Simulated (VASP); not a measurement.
OSZICAR of a VASP run on LiTaO3 (space group R3c):

### OSZICAR
```
       N       E                     dE             d eps       ncg     rms          rms(c)
DAV:   1     0.644232290153E+03    0.64423E+03   -0.37914E+04  4560   0.197E+03
DAV:   2    -0.494203970250E+02   -0.69365E+03   -0.67104E+03  5620   0.511E+02
DAV:   3    -0.100276556462E+03   -0.50856E+02   -0.50583E+02  6102   0.134E+02
DAV:   4    -0.103014341728E+03   -0.27378E+01   -0.27344E+01  7882   0.243E+01
DAV:   5    -0.103219847733E+03   -0.20551E+00   -0.20549E+00  6034   0.410E+00    0.520E+01
DAV:   6    -0.881833138449E+02    0.15037E+02   -0.75314E+01  5070   0.508E+01    0.205E+01
DAV:   7    -0.879088940118E+02    0.27442E+00   -0.41230E+00  5282   0.113E+01    0.121E+01
DAV:   8    -0.878034658138E+02    0.10543E+00   -0.60624E-01  5678   0.514E+00    0.117E+00
DAV:   9    -0.877975534402E+02    0.59124E-02   -0.53673E-02  6306   0.137E+00    0.314E-01
DAV:  10    -0.877969919590E+02    0.56148E-03   -0.97727E-03  5564   0.672E-01    0.118E-01
DAV:  11    -0.877971340111E+02   -0.14205E-03   -0.11157E-03  5380   0.212E-01    0.555E-02
DAV:  12    -0.877971622197E+02   -0.28209E-04   -0.15227E-04  6108   0.782E-02    0.137E-02
DAV:  13    -0.877971608835E+02    0.13361E-05   -0.14521E-05  5746   0.269E-02    0.368E-03
DAV:  14    -0.877971611826E+02   -0.29909E-06   -0.16355E-06  3064   0.800E-03
   1 F= -.87797161E+02 E0= -.87797161E+02  d E =-.683350-101
```

Task: Which electronic solver shows in the log?

Result: It is blocked Davidson (ALGO = Normal, or the opening steps of other solvers). The INCAR had ALGO = Normal.

Task: Can the final energy be trusted as converged?

Result: The run converged. It stopped with EDIFF = 1E-6, NELM = 100 (PBEsol GGA, plane waves, VASP's PBE PAW potentials (set 64)).

The structure comes from a computed database's LiTaO3 entry; how it stands against other phases isn't given here. The cell was not relaxed at this level. The run is one of a series of settings (ENCUT = 600 against the base run), some of them coarse on purpose.
